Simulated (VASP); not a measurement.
MgO2, 12 atoms in the cell. It takes space group Pa-3 (No. 205, cubic). Conventional cell: a = 4.829 Å, b = 4.829 Å, c = 4.829 Å, α = 90.00°, β = 90.00°, γ = 90.00°. Around Mg (site symmetry -3) lie 6 O at 2.07 Å. Around O (site symmetry 3) lie 1 O at 1.50 Å. The cell is a database's computed one.

* Program: VASP 6.6.1
* Task: single point
* Functional: PBEsol
* Potentials or basis: VASP PAW PBE potentials, release 64 (Mg, O)
* Cutoff: 520 eV
* k mesh: 6 × 6 × 6
* Occupations: fermi-dirac, width 0.05 eV
* Spin: no spin polarisation
* Ladder: free
* Further INCAR settings: ALGO = Normal; EDIFF = 1e-07; NBANDS = 40

Potentials or basis: VASP PAW PBE potentials, release 64 (Mg, O).

Launch:

```console
$ cat potpaw_PBE.64/Mg/POTCAR potpaw_PBE.64/O/POTCAR > POTCAR
$ mpirun -np 4 vasp_std > vasp.out
```

Hardware: 4 MPI ranks on Intel(R) Xeon(R) Platinum 8375C CPU @ 2.90GHz (Ice Lake), on a shared host.

How long does it take, and how much memory?

It took 31 s on 4 MPI ranks on Intel(R) Xeon(R) Platinum 8375C CPU @ 2.90GHz (Ice Lake), with other jobs on the host, peak memory 0.25 GiB a rank. Counts: scf iterations 14, k points 24.
